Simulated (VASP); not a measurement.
# Cs2As3 (Fmmm) in VASP: single point with r2SCAN

Aim: the single point of Cs2As3 with r2SCAN.

Program: VASP 6.6.1. These are calculated values, not measurements. Logs are shortened: lines on timing, memory, paths and dates and some standing lists are left out, and cuts for length are marked.

## Step 1: The cell of the first run

It takes space group Fmmm (No. 69, orthorhombic). Conventional cell: a = 9.690 Å, b = 10.238 Å, c = 15.400 Å, α = 90.00°, β = 90.00°, γ = 90.00°. Cs (site symmetry 222) has 8 As at 3.80 to 3.89 Å and 8 Cs at 4.57 to 5.12 Å within 5.2 Å. Cs (site symmetry m2m) has 10 As at 3.67 to 3.82 Å and 7 Cs at 4.35 to 4.91 Å within 5.0 Å. Within 2.9 Å of As (site symmetry m) lie 2 As at 2.19 to 2.20 Å. As (site symmetry mm2) has 2 As at 2.20 Å within 2.9 Å.

## Step 2: Single point, r2SCAN

Contents of POSCAR:

```
Cs2As3
1.0
   -5.1191730000      0.0000000000      4.8450410000
    5.1191730000      0.0000000000      4.8450410000
    0.0000000000      7.6998070000      4.8450410000
Cs As
4 6
Direct
    0.7500000000      0.2500000000      0.5000000000
    0.2500000000      0.7500000000      0.5000000000
    0.7122700000      0.2877300000      0.0000000000
    0.2877300000      0.7122700000      0.0000000000
    0.1246000000      0.1246000000      0.1424000000
    0.2670000000      0.2670000000      0.8576000000
    0.8754000000      0.8754000000      0.8576000000
    0.7330000000      0.7330000000      0.1424000000
    0.8565000000      0.8565000000      0.2870000000
    0.1435000000      0.1435000000      0.7130000000
```

Contents of INCAR.step1:

```
PREC = Accurate
ENCUT = 520
ISMEAR = -1
SIGMA = 0.1
LREAL = F
LASPH = T
NELM = 60
NBANDS = 44
GGA = PE
ALGO = Normal
EDIFF = 1E-4
LWAVE = T
LCHARG = F
```

Contents of INCAR.step2:

```
PREC = Accurate
ENCUT = 520
EDIFF = 1E-6
ISMEAR = -1
SIGMA = 0.1
LREAL = F
LASPH = T
NELM = 60
ALGO = Normal
ISIF = 2
LWAVE = F
LCHARG = F
METAGGA = R2SCAN
LMIXTAU = T
NBANDS = 44
ISTART = 1
```

Contents of KPOINTS:

```
regular mesh
0
Gamma
  4 4 4
```

Potentials or basis: VASP PAW PBE potentials, release 64 (Cs_sv, As).

The run is started by

```console
$ cat potpaw_PBE.64/Cs_sv/POTCAR potpaw_PBE.64/As/POTCAR > POTCAR
$ cp INCAR.step1 INCAR
$ mpirun -np 1 vasp_std > vasp.out
$ cp INCAR.step2 INCAR
$ mpirun -np 1 vasp_std > vasp.out
```

OUTCAR:

```text
PREC = Accurate
   ENCUT = 520
   EDIFF = 1E-6
   ISMEAR = -1
   LREAL = F
   LASPH = T
   NELM = 60
   ISIF = 2
   METAGGA = R2SCAN
   ISTART = 1

 ion  position               nearest neighbor table
   1  0.750  0.250  0.500-
   2  0.250  0.750  0.500-
   3  0.712  0.288  0.000-
   4  0.288  0.712  0.000-
   5  0.125  0.125  0.142-   6 2.19   9 2.20
   6  0.267  0.267  0.858-   5 2.19  10 2.20
   7  0.875  0.875  0.858-   8 2.19  10 2.20
   8  0.733  0.733  0.142-   7 2.19   9 2.20
   9  0.856  0.856  0.287-   8 2.20   5 2.20
  10  0.144  0.144  0.713-   6 2.20   7 2.20

  LATTYP: Found a face centered orthorhombic cell.
 ALAT       =     9.6900820000
 B/A-ratio  =     1.0565799134
 C/A-ratio  =     1.5892140025

  Lattice vectors:

 A1 = (   5.1191730000,   7.6998070000,   0.0000000000)
 A2 = (   0.0000000000,   7.6998070000,   4.8450410000)
 A3 = (   5.1191730000,   0.0000000000,   4.8450410000)

Analysis of symmetry for initial positions (statically):
=====================================================================
 Subroutine PRICEL returns:
 Original cell was already a primitive cell.

 Routine SETGRP: Setting up the symmetry group for a
 face centered orthorhombic supercell.

 Subroutine GETGRP returns: Found  8 space group operations
 (whereof  8 operations were pure point group operations)
 out of a pool of  8 trial point group operations.

The static configuration has the point symmetry D_2h.

Analysis of symmetry for dynamics (positions and initial velocities):
=====================================================================
 Subroutine PRICEL returns:
 Original cell was already a primitive cell.

 Routine SETGRP: Setting up the symmetry group for a
 face centered orthorhombic supercell.

 Subroutine GETGRP returns: Found  8 space group operations
 (whereof  8 operations were pure point group operations)
 out of a pool of  8 trial point group operations.

The dynamic configuration has the point symmetry D_2h.

 Subroutine INISYM returns: Found  8 space group operations
 (whereof  8 operations are pure point group operations),
 and found     1 'primitive' translations

----------------------------------------------------------------------------------------

                                     Primitive cell

  volume of cell :     381.9505

  direct lattice vectors                    reciprocal lattice vectors
    -5.119173000  0.000000000  4.845041000    -0.097672026 -0.064936693  0.103198301
     5.119173000  0.000000000  4.845041000     0.097672026 -0.064936693  0.103198301
     0.000000000  7.699807000  4.845041000     0.000000000  0.129873385  0.000000000

  length of vectors
     7.048429222  7.048429222  9.097332034     0.156225760  0.156225760  0.129873385

  position of ions in fractional coordinates (direct lattice)
     0.750000000  0.250000000  0.500000000
     0.250000000  0.750000000  0.500000000
     0.712270000  0.287730000  0.000000000
     0.287730000  0.712270000  0.000000000
     0.124600000  0.124600000  0.142400000
     0.267000000  0.267000000  0.857600000
     0.875400000  0.875400000  0.857600000
     0.733000000  0.733000000  0.142400000
     0.856500000  0.856500000  0.287000000
     0.143500000  0.143500000  0.713000000

  ion indices of the primitive-cell ions
   primitive index   ion index
                 1           1
                 2           2
                 3           3
                 4           4
                 5           5
                 6           6
                 7           7
                 8           8
                 9           9
                10          10

----------------------------------------------------------------------------------------

 KPOINTS: regular mesh

Automatic generation of k-mesh.
 Grid dimensions read from file:
 generate k-points for:    4    4    4

 Generating k-lattice:

  Cartesian coordinates                     Fractional coordinates (reciprocal lattice)
    -0.024418007 -0.016234173  0.025799575     0.250000000  0.000000000  0.000000000
     0.024418007 -0.016234173  0.025799575     0.000000000  0.250000000  0.000000000
     0.000000000  0.032468346  0.000000000     0.000000000  0.000000000  0.250000000

  Length of vectors
     0.039056440  0.039056440  0.032468346

  Shift w.r.t. Gamma in fractional coordinates (k-lattice)
     0.000000000  0.000000000  0.000000000

 Subroutine IBZKPT returns following result:
 ===========================================

 Found     18 irreducible k-points:

 Following reciprocal coordinates:
            Coordinates               Weight
  0.000000  0.000000  0.000000      1.000000
  0.250000  0.000000  0.000000      8.000000
  0.500000  0.000000  0.000000      4.000000
  0.250000  0.250000  0.000000      4.000000
  0.500000  0.250000  0.000000      8.000000
 -0.250000  0.250000  0.000000      2.000000
[... 10 lines left out ...]
 -0.250000  0.250000  0.500000      2.000000
  0.500000  0.500000  0.500000      1.000000
   k-points           NKPTS =     18   k-points in BZ     NKDIM =     18   number of bands    NBANDS=     44
   number of dos      NEDOS =    301   number of ions     NIONS =     10
   total plane-waves  NPLWV = 204120
   dimension x,y,z NGX =    54 NGY =   54 NGZ =   70
   dimension x,y,z NGXF=   108 NGYF=  108 NGZF=  140
   ions per type =               4   6
   NGX,Y,Z   is equivalent  to a cutoff of  12.74, 12.74, 12.79 a.u.
   NGXF,Y,Z  is equivalent  to a cutoff of  25.47, 25.47, 25.58 a.u.
 SYSTEM =  unknown system
   PREC   = accura    normal or accurate (medium, high low for compatibility)
   ISTART =      1    job   : 0-new  1-cont  2-samecut
   ICHARG =      0    charge: 1-file 2-atom 10-const
   ISPIN  =      1    spin polarized calculation?
   LNONCOLLINEAR =      F non collinear calculations
   LSORBIT =      F    spin-orbit coupling
   LASPH  =      T    aspherical Exc in radial PAW
   ENCUT  =  520.0 eV  38.22 Ry    6.18 a.u.  13.11 13.11 16.92*2*pi/ulx,y,z
   NELM   =     60;   NELMIN=  2; NELMDL=  0     # of ELM steps
   EDIFF  = 0.1E-05   stopping-criterion for ELM
   LREAL  =      F    real-space projection
   EDIFFG = 0.1E-04   stopping-criterion for IOM
   NSW    =      0    number of steps for IOM
   IBRION =     -1    ionic relax: 0-MD 1-quasi-New 2-CG
   NFREE  =      0    steps in history (QN), initial steepest desc. (CG)
   ISIF   =      2    stress and relaxation
   ISYM   =      2    0-nonsym 1-usesym 2-fastsym
   POTIM  = 0.5000    time-step for ionic-motion
   TEBEG  =    0.0;   TEEND  =   0.0 temperature during run
   PSTRESS=    0.0 pullay stress
   NELECT =      66.0000    total number of electrons
   NUPDOWN=      -1.0000    fix difference up-down
   EMIN   =  10.00;   EMAX   =-10.00  energy-range for DOS
   EFERMI =   0.00;   METHOD = LEGACY
   ISMEAR =    -1;   SIGMA  =   0.10  broadening in eV -4-tet -1-fermi 0-gaus
   EFERMI_NEDOS =   21; number of points for ismear=-14 and -15
   IALGO  =     38    algorithm
   IMIX   =      4    mixing-type and parameters
     AMIX     =   0.40;   BMIX     =  1.00
     AMIX_MAG =   1.60;   BMIX_MAG =  1.00
  volume/ion in A,a.u.               =      38.20       257.75
  Fermi-wavevector in a.u.,A,eV,Ry     =   0.911844  1.723135 11.312688  0.831459
  Thomas-Fermi vector in A             =   2.036170
   LORBIT       =      0    0 simple, 1 ext, 2 COOP (PROOUT), +10 PAW based schemes
   METAGGA = R2SCAN    functional components
   LHFCALC =     F    Hartree Fock is set to
   AEXX    =    0.0000 exact exchange contribution
   IVDW    =     0    specifies the selected vdW correction
   LEPSILON=     F    determine dielectric tensor
   LRPA    =     F    only Hartree local field effects (RPA)
 non-spin polarized calculation
  energy-cutoff  :      520.00
  volume of cell :      381.95
 maximum number of plane-waves:     10310
 NGX is ok and might be reduce to    54
   NGX = 27   NGY = 27   NGZ = 33

 number of electron      65.9999996 magnetization

 Free energy of the ion-electron system (eV)
  ---------------------------------------------------
  ext. energy  EPLUGINS =         0.00000000
  ---------------------------------------------------
  free energy    TOTEN  =      -192.69158729 eV

  energy without entropy =     -192.68986296  energy(sigma->0) =     -192.69072512

 E-fermi :   3.0251     XC(G=0):  -8.1959

 val. band max:        2.5677103322   @ k =   0.5000   0.5000   0.0000
 cond. band min:       3.4880342895   @ k =   0.5000   0.5000   0.0000
 fundamental gap:      0.9203239574
 Fermi energy:         3.0250990341

 k-point     1 :       0.0000    0.0000    0.0000
  band No.  band energies     occupation
      1     -20.9914      2.00000
      2     -20.9707      2.00000
      3     -20.7344      2.00000
      4     -20.7002      2.00000
      5     -12.3840      2.00000
      6     -11.0432      2.00000
[... 36 lines left out ...]
     43       6.8146      0.00000
     44       6.8945      0.00000

 k-point     2 :       0.2500    0.0000    0.0000
  band No.  band energies     occupation
      1     -20.9880      2.00000
      2     -20.9733      2.00000
      3     -20.7313      2.00000
      4     -20.7034      2.00000
      5     -12.4033      2.00000
      6     -11.0362      2.00000
[... 36 lines left out ...]
     43       6.4568      0.00000
     44       6.7056      0.00000

 k-point     3 :       0.5000    0.0000    0.0000
  band No.  band energies     occupation
      1     -20.9802      2.00000
      2     -20.9802      2.00000
      3     -20.7273      2.00000
      4     -20.7076      2.00000
      5     -12.4222      2.00000
      6     -11.0293      2.00000
[... 694 lines left out ...]
     43       6.2773      0.00000
     44       6.5496      0.00000

 k-point    18 :       0.5000    0.5000    0.5000
  band No.  band energies     occupation
      1     -20.9820      2.00000
      2     -20.9770      2.00000
      3     -20.7240      2.00000
      4     -20.7110      2.00000
      5     -12.4417      2.00000
      6     -11.0608      2.00000
[... 36 lines left out ...]
     43       6.0705      0.00000
     44       6.5245      0.00000

------------------------ aborting loop because EDIFF is reached ----------------------------------------

  FORCE on cell =-STRESS in cart. coord.  units (eV):
  Direction    XX          YY          ZZ          XY          YZ          ZX
  --------------------------------------------------------------------------------------
  -------------------------------------------------------------------------------------
  Total        0.6405689     19.8659491     19.0485975      0.0000000      0.0000000      0.0000000
  in kB        2.6870105     83.3321913     79.9036263      0.0000000      0.0000000      0.0000000
  external PRESSURE =      55.3076094 kB  Pullay stress =       0.0000000 kB

 VOLUME and BASIS-vectors are now :
 -----------------------------------------------------------------------------
  energy-cutoff  :      520.00
  volume of cell :      381.95
      direct lattice vectors                 reciprocal lattice vectors
    -5.119173000  0.000000000  4.845041000    -0.097672026 -0.064936693  0.103198301
     5.119173000  0.000000000  4.845041000     0.097672026 -0.064936693  0.103198301
     0.000000000  7.699807000  4.845041000     0.000000000  0.129873385  0.000000000

 POSITION                                       TOTAL-FORCE (eV/Angst)
 -----------------------------------------------------------------------------------
     -2.55959      3.84990      7.26756         0.000000     -0.000000     -0.000000
      2.55959      3.84990      7.26756         0.000000     -0.000000     -0.000000
     -2.17329      0.00000      4.84504        -0.001294     -0.000000     -0.000000
      2.17329      0.00000      4.84504         0.001294     -0.000000     -0.000000
      0.00000      1.09645      1.89732         0.000000      1.518982      2.484603
      0.00000      6.60335      6.74236         0.000000     -1.518982      2.484603
      0.00000      6.60335     12.63780         0.000000     -1.518982     -2.484603
      0.00000      1.09645      7.79276         0.000000      1.518982     -2.484603
      0.00000      2.20984      9.69008         0.000000      2.916534     -0.000000
      0.00000      5.48996      4.84504         0.000000     -2.916534     -0.000000
 -----------------------------------------------------------------------------------
    total drift:                               -0.000000      0.000000      0.000000

  FREE ENERGIE OF THE ION-ELECTRON SYSTEM (eV)
  ---------------------------------------------------
  free  energy   TOTEN  =      -192.6915872861 eV

  energy  without entropy=     -192.6898629586  energy(sigma->0) =     -192.69072512
```

Wall time 20 min (1 thread of Intel Xeon 8481C, shared host); peak memory 0.65 GiB.

Results:

| Quantity | Value |
| --- | --- |
| Free energy | -192.6916 eV |
| Pressure | 5.5 GPa |
| Largest force | 2.917 eV/Å |
| Band gap on the k mesh | 0.92 eV |

Forces in eV/Å, atoms in the order of the input:
```
Cs   0.000  0.000  0.000
Cs   0.000  0.000  0.000
Cs  -0.001  0.000  0.000
Cs   0.001  0.000  0.000
As   0.000  1.519  2.485
As   0.000 -1.519  2.485
As   0.000 -1.519 -2.485
As   0.000  1.519 -2.485
As   0.000  2.917  0.000
As   0.000 -2.917  0.000
```

Caveat: the stress differs along the axes, from 0 to 8 GPa; the PAW data sets were made with another functional, which shifts forces and pressure a little; spin-orbit coupling is left out, which moves the levels of the heavy elements. A k mesh can miss the band edges.
